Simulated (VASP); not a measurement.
A cell of Be$_{2}$C (antifluorite) near equilibrium:

```yaml
crystal:
  lattice:
    - [0.00000, 2.16453, 2.16453]
    - [2.16453, 0.00000, 2.16453]
    - [2.16453, 2.16453, 0.00000]
  atoms:
    - { symbol: Be, position: [0.25000, 0.25000, 0.25000] }
    - { symbol: Be, position: [0.75000, 0.75000, 0.75000] }
    - { symbol: C, position: [0.00000, 0.00000, 0.00000] }
```

Computed with PBE GGA, VASP's PBE PAW potentials (set 64) (plane waves; VASP).

```tsv
run	ΔE (meV/atom)	σxx	σyy	σzz	largest shear component, with its sign (GPa)	gap (eV)
as it is	0.0	0.17	0.17	0.17	0.00	1.16
after one change	3.9	0.44	0.27	0.44	-6.22	1.05
```
Stress is in GPa, positive when the cell is compressed; gaps are those on the k-mesh, and 0.00 means metallic.

Q: Which change was made?
(A) biaxial strain of +2.0 % in the xy plane
(B) biaxial strain of -3.0 % in the xz plane
(C) biaxial strain of -1.0 % in the yz plane
(D) shear strain γ_xz = +3.0 %

A: D, shear strain γ_xz = +3.0 %

The compound is Be2C in the antifluorite structure.
